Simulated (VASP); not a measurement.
Method: PBE GGA, VASP's PBE PAW potentials (set 64) (plane waves; VASP).

VASP ran on this input.

File POSCAR:
```
Te
1
    4.6146382735     0.0000000000     0.0000000000
   -2.3073191367     3.9963939825     0.0000000000
   -0.0000000000     0.0000000000     5.8815810853
Te
3
Direct
  0.2623846887   1.0000000000   0.3333330000
  1.0000000000   0.2623846887   0.6666670000
  0.7376153113   0.7376153113   0.0000000000
```

**KPOINTS**
```
Automatic
0
gamma
 5 5 4
0 0 0
```

INCAR:
```
! general
SYSTEM   =  Te
PREC     =  Accurate
ENCUT    =  400
LREAL    =  F   ! projection in real space or not
LASPH    =  T   ! aspherical one-centre terms

! electronic loop
EDIFF    =  1E-6
NELM     =  100
ALGO     =  Normal   ! blocked Davidson
LMAXMIX  =  4

! smearing
ISMEAR   =  0   ! Gaussian
SIGMA    =  0.05   ! width (eV)

! functional
GGA      =  PE

! ions
IBRION   =  2   ! conjugate gradients
NSW      =  60   ! most ionic steps
ISIF     =  3
EDIFFG   =  -0.02

! output
LWAVE    =  F
LCHARG   =  F
```

POTCAR, in this order: Te (PBE.64 set). Program: vasp_std.

The resulting files:

OSZICAR:
```
...
DAV:   1     0.706716624519E+02    0.70672E+02   -0.57116E+03   442   0.896E+02
DAV:   2    -0.445073530387E+01   -0.75122E+02   -0.71711E+02   606   0.141E+02
DAV:   3    -0.934607837854E+01   -0.48953E+01   -0.48368E+01   522   0.416E+01
DAV:   4    -0.944375293038E+01   -0.97675E-01   -0.97598E-01   618   0.711E+00
DAV:   5    -0.944516885041E+01   -0.14159E-02   -0.14159E-02   535   0.789E-01    0.112E+01
DAV:   6    -0.942566736526E+01    0.19501E-01   -0.21902E-02   467   0.100E+00    0.717E+00
DAV:   7    -0.942234679957E+01    0.33206E-02   -0.48031E-02   452   0.152E+00    0.332E-01
DAV:   8    -0.942151102771E+01    0.83577E-03   -0.85782E-03   452   0.586E-01    0.148E-01
DAV:   9    -0.942155901588E+01   -0.47988E-04   -0.24053E-04   570   0.119E-01    0.937E-02
DAV:  10    -0.942160319710E+01   -0.44181E-04   -0.59301E-05   460   0.555E-02    0.155E-02
DAV:  11    -0.942160032119E+01    0.28759E-05   -0.13273E-05   472   0.243E-02    0.605E-03
DAV:  12    -0.942160073352E+01   -0.41233E-06   -0.11147E-06   301   0.747E-03
   1 F= -.94216007E+01 E0= -.94216007E+01  d E =-.942160E+01
       N       E                     dE             d eps       ncg     rms          rms(c)
DAV:   1    -0.942465322182E+01   -0.30529E-02   -0.66724E-02   442   0.129E+00    0.189E-01
DAV:   2    -0.942343459014E+01    0.12186E-02   -0.22071E-03   447   0.296E-01    0.115E-01
DAV:   3    -0.942290503362E+01    0.52956E-03   -0.12123E-03   457   0.176E-01    0.874E-02
DAV:   4    -0.942289629662E+01    0.87370E-05   -0.50457E-05   502   0.423E-02    0.103E-01
DAV:   5    -0.942289365505E+01    0.26416E-05   -0.76637E-06   447   0.194E-02    0.601E-03
DAV:   6    -0.942289407750E+01   -0.42245E-06   -0.10325E-06   237   0.703E-03
   2 F= -.94228941E+01 E0= -.94228941E+01  d E =-.129334E-02
       N       E                     dE             d eps       ncg     rms          rms(c)
DAV:   1    -0.942695120686E+01   -0.40576E-02   -0.12503E-01   442   0.177E+00    0.261E-01
DAV:   2    -0.942466675432E+01    0.22845E-02   -0.41317E-03   442   0.405E-01    0.158E-01
DAV:   3    -0.942366859015E+01    0.99816E-03   -0.22892E-03   462   0.242E-01    0.121E-01
DAV:   4    -0.942365293906E+01    0.15651E-04   -0.91721E-05   507   0.575E-02    0.142E-01
DAV:   5    -0.942364876104E+01    0.41780E-05   -0.14484E-05   452   0.266E-02    0.889E-03
DAV:   6    -0.942364943058E+01   -0.66954E-06   -0.23482E-06   377   0.977E-03
   3 F= -.94236494E+01 E0= -.94236494E+01  d E =-.204870E-02
       N       E                     dE             d eps       ncg     rms          rms(c)
DAV:   1    -0.942444005411E+01   -0.79129E-03   -0.18246E-02   442   0.721E-01    0.148E-01
DAV:   2    -0.942440815709E+01    0.31897E-04   -0.63300E-04   472   0.157E-01    0.342E-02
DAV:   3    -0.942438226405E+01    0.25893E-04   -0.36194E-05   507   0.382E-02    0.263E-02
DAV:   4    -0.942437611332E+01    0.61507E-05   -0.22606E-05   467   0.280E-02    0.145E-02
DAV:   5    -0.942437651485E+01   -0.40152E-06   -0.19405E-06   315   0.957E-03
   4 F= -.94243765E+01 E0= -.94243765E+01  d E =-.727084E-03
       N       E                     dE             d eps       ncg     rms          rms(c)
DAV:   1    -0.942639475972E+01   -0.20186E-02   -0.16363E-01   442   0.216E+00    0.430E-01
DAV:   2    -0.942610759963E+01    0.28716E-03   -0.56704E-03   467   0.471E-01    0.102E-01
DAV:   3    -0.942587221183E+01    0.23539E-03   -0.32415E-04   502   0.114E-01    0.807E-02
DAV:   4    -0.942581470223E+01    0.57510E-04   -0.20430E-04   467   0.838E-02    0.446E-02
DAV:   5    -0.942581858089E+01   -0.38787E-05   -0.18334E-05   467   0.285E-02    0.101E-02
DAV:   6    -0.942581826891E+01    0.31197E-06   -0.11631E-06   276   0.822E-03
   5 F= -.94258183E+01 E0= -.94258183E+01  d E =-.216884E-02
       N       E                     dE             d eps       ncg     rms          rms(c)
DAV:   1    -0.942770944482E+01   -0.18909E-02   -0.65074E-01   442   0.431E+00    0.840E-01
DAV:   2    -0.942653425503E+01    0.11752E-02   -0.22384E-02   467   0.936E-01    0.202E-01
DAV:   3    -0.942557066246E+01    0.96359E-03   -0.13126E-03   502   0.228E-01    0.156E-01
DAV:   4    -0.942534427225E+01    0.22639E-03   -0.77675E-04   467   0.163E-01    0.903E-02
DAV:   5    -0.942535993873E+01   -0.15666E-04   -0.68518E-05   477   0.554E-02    0.187E-02
DAV:   6    -0.942535943137E+01    0.50736E-06   -0.51691E-06   487   0.162E-02
   6 F= -.94253594E+01 E0= -.94253594E+01  d E =-.171000E-02
       N       E                     dE             d eps       ncg     rms          rms(c)
DAV:   1    -0.942696672589E+01   -0.16068E-02   -0.23663E-01   442   0.260E+00    0.523E-01
DAV:   2    -0.942658940241E+01    0.37732E-03   -0.81628E-03   467   0.566E-01    0.124E-01
DAV:   3    -0.942624697194E+01    0.34243E-03   -0.46008E-04   502   0.136E-01    0.975E-02
DAV:   4    -0.942615944564E+01    0.87526E-04   -0.29773E-04   467   0.100E-01    0.563E-02
DAV:   5    -0.942616629430E+01   -0.68487E-05   -0.25446E-05   472   0.338E-02    0.111E-02
DAV:   6    -0.942616685393E+01   -0.55963E-06   -0.17839E-06   291   0.994E-03
   7 F= -.94261669E+01 E0= -.94261669E+01  d E =-.251742E-02
       N       E                     dE             d eps       ncg     rms          rms(c)
DAV:   1    -0.942643365125E+01   -0.26736E-03   -0.69146E-03   442   0.442E-01    0.534E-02
DAV:   2    -0.942635966877E+01    0.73982E-04   -0.26903E-04   452   0.103E-01    0.317E-02
DAV:   3    -0.942631765393E+01    0.42015E-04   -0.78765E-05   462   0.455E-02    0.228E-02
DAV:   4    -0.942631611725E+01    0.15367E-05   -0.40072E-06   482   0.114E-02    0.280E-02
DAV:   5    -0.942631550929E+01    0.60796E-06   -0.34210E-07   221   0.453E-03
   8 F= -.94263155E+01 E0= -.94263155E+01  d E =-.148655E-03
       N       E                     dE             d eps       ncg     rms          rms(c)
DAV:   1    -0.942765300160E+01   -0.13369E-02   -0.61698E-02   442   0.132E+00    0.161E-01
DAV:   2    -0.942698173874E+01    0.67126E-03   -0.23680E-03   452   0.307E-01    0.942E-02
DAV:   3    -0.942659306382E+01    0.38867E-03   -0.73419E-04   457   0.138E-01    0.704E-02
DAV:   4    -0.942657955704E+01    0.13507E-04   -0.33881E-05   517   0.337E-02    0.851E-02
DAV:   5    -0.942657686244E+01    0.26946E-05   -0.29108E-06   389   0.125E-02    0.895E-03
DAV:   6    -0.942657496588E+01    0.18966E-05   -0.62974E-06   442   0.129E-02    0.594E-03
DAV:   7    -0.942657522948E+01   -0.26360E-06   -0.18223E-07   221   0.331E-03
   9 F= -.94265752E+01 E0= -.94265752E+01  d E =-.408376E-03
       N       E                     dE             d eps       ncg     rms          rms(c)
DAV:   1    -0.942675117913E+01   -0.17621E-03   -0.87230E-03   442   0.496E-01    0.599E-02
DAV:   2    -0.942665648195E+01    0.94697E-04   -0.33427E-04   452   0.115E-01    0.353E-02
DAV:   3    -0.942660258130E+01    0.53901E-04   -0.10166E-04   462   0.515E-02    0.264E-02
DAV:   4    -0.942660068248E+01    0.18988E-05   -0.51589E-06   492   0.129E-02    0.326E-02
DAV:   5    -0.942660006013E+01    0.62235E-06   -0.33106E-07   221   0.458E-03
  10 F= -.94266001E+01 E0= -.94266001E+01  d E =-.433206E-03
       N       E                     dE             d eps       ncg     rms          rms(c)
DAV:   1    -0.942673048166E+01   -0.12980E-03   -0.13830E-02   442   0.679E-01    0.755E-02
DAV:   2    -0.942677916751E+01   -0.48686E-04   -0.54941E-04   502   0.153E-01    0.188E-02
DAV:   3    -0.942677792467E+01    0.12428E-05   -0.64730E-06   497   0.211E-02    0.125E-02
DAV:   4    -0.942677643361E+01    0.14911E-05   -0.10112E-06   261   0.701E-03    0.333E-03
DAV:   5    -0.942677621691E+01    0.21670E-06   -0.19023E-07   221   0.337E-03
  11 F= -.94267762E+01 E0= -.94267762E+01  d E =-.176157E-03
```

OUTCAR:
```
------------------------ aborting loop because EDIFF is reached ----------------------------------------
  FORCE on cell =-STRESS in cart. coord.  units (eV):
  Direction    XX          YY          ZZ          XY          YZ          ZX
  --------------------------------------------------------------------------------------
  Total        0.0216450      0.0216450     -0.0409713      0.0000000      0.0000000      0.0000000
  in kB        0.3280672      0.3280672     -0.6209907      0.0000000      0.0000000      0.0000000
  external PRESSURE =       0.0117145 kB  Pullay stress =       0.0000000 kB
  volume of cell :      105.71
      direct lattice vectors                 reciprocal lattice vectors
     4.520645906 -0.000000000 -0.000000000     0.221207328  0.127714110 -0.000000000
    -2.260322953  3.914994204  0.000000000     0.000000000  0.255428220 -0.000000000
     0.000000000  0.000000000  5.972736447     0.000000000 -0.000000000  0.167427445
 POSITION                                       TOTAL-FORCE (eV/Angst)
 -----------------------------------------------------------------------------------
      1.20545     -0.00000      1.99091         0.011204     -0.000000      0.000000
     -0.60272      1.04395      3.98183        -0.005602      0.009703     -0.000000
      1.65760      2.87105      0.00000        -0.005602     -0.009703     -0.000000
 -----------------------------------------------------------------------------------
    total drift:                                0.000258     -0.000349      0.000013
  FREE ENERGIE OF THE ION-ELECTRON SYSTEM (eV)
  ---------------------------------------------------
  free  energy   TOTEN  =        -9.4267762169 eV

  energy  without entropy=       -9.4267762169  energy(sigma->0) =       -9.42677622

 reached required accuracy - stopping structural energy minimisation
```
(Selected blocks of OUTCAR.)

File CONTCAR:
```
Te
   1.00000000000000
     4.5206459055595039   -0.0000000000011693   -0.0000000000000000
    -2.2603229527317832    3.9149942035925771    0.0000000000000000
     0.0000000000000000    0.0000000000000000    5.9727364465511856
  Te
     3
Direct
     0.2666536440874474    0.0000000000000002    0.3333330000000032
     0.0000000000000248    0.2666536440874964    0.6666669999999968
     0.7333463559125281    0.7333463559125032    0.0000000000000000
```

**OUTCAR**
```
 val. band max:        5.4083186544   @ k =   0.4000   0.2000   0.5000

 cond. band min:       5.9943295105   @ k =   0.0000   0.0000   0.5000


 Fermi energy:         5.6702260598

 k-point     1 :       0.0000    0.0000    0.0000
  band No.  band energies     occupation
      1      -7.8827      2.00000
      2      -4.7280      2.00000
      3      -4.7280      2.00000
      4       2.5176      2.00000
      5       2.7591      2.00000
      6       2.7591      2.00000
      7       3.8863      2.00000
      8       3.8863      2.00000
      9       4.7186      2.00000
     10       6.4716      0.00000
     11       6.4716      0.00000
     12       7.0521      0.00000
     13      10.5183      0.00000

 k-point     2 :       0.2000   -0.0000    0.0000
  band No.  band energies     occupation
      1      -7.6379      2.00000
      2      -4.8376      2.00000
      3      -4.6719      2.00000
      4       1.3336      2.00000
      5       1.9593      2.00000
      6       2.3783      2.00000
      7       4.2908      2.00000
      8       4.5710      2.00000
      9       4.6666      2.00000
     10       6.3470      0.00000
     11       6.4523      0.00000
     12       6.9999      0.00000
     13       9.7375      0.00000

 k-point     3 :       0.4000   -0.0000    0.0000
  band No.  band energies     occupation
      1      -7.0720      2.00000
      2      -5.2788      2.00000
      3      -4.5665      2.00000
      4       0.8326      2.00000
      5       1.3103      2.00000
      6       1.9679      2.00000
      7       2.6886      2.00000
      8       4.5053      2.00000
      9       4.6941      2.00000
     10       6.3550      0.00000
     11       6.4632      0.00000
     12       8.6802      0.00000
     13       8.7404      0.00000

 k-point     4 :       0.2000    0.2000    0.0000
  band No.  band energies     occupation
      1      -7.2175      2.00000
      2      -5.0274      2.00000
      3      -4.7207      2.00000
...
```

Energy and stress use the plane-wave basis of the starting cell. Without a dispersion term in the relaxation, distances and binding between the weakly bound layers, chains or molecules are unreliable, and so is what depends on them. Unless said otherwise, spin-orbit coupling is left out, though it shifts the bands of the heavy elements here. The band edges printed are only those on the 5×5×4 mesh, which misses the H point (1/3, 1/3, 1/2). Trigonal tellurium has its band edges at or near H, so the gap between the printed values is too large.

The structure comes from a computed database's Te entry (P3_121); how it stands against other phases isn't given here. This run relaxes it. Symmetry was kept, so distortions that lower it aren't found. The start is the result of an earlier pass.
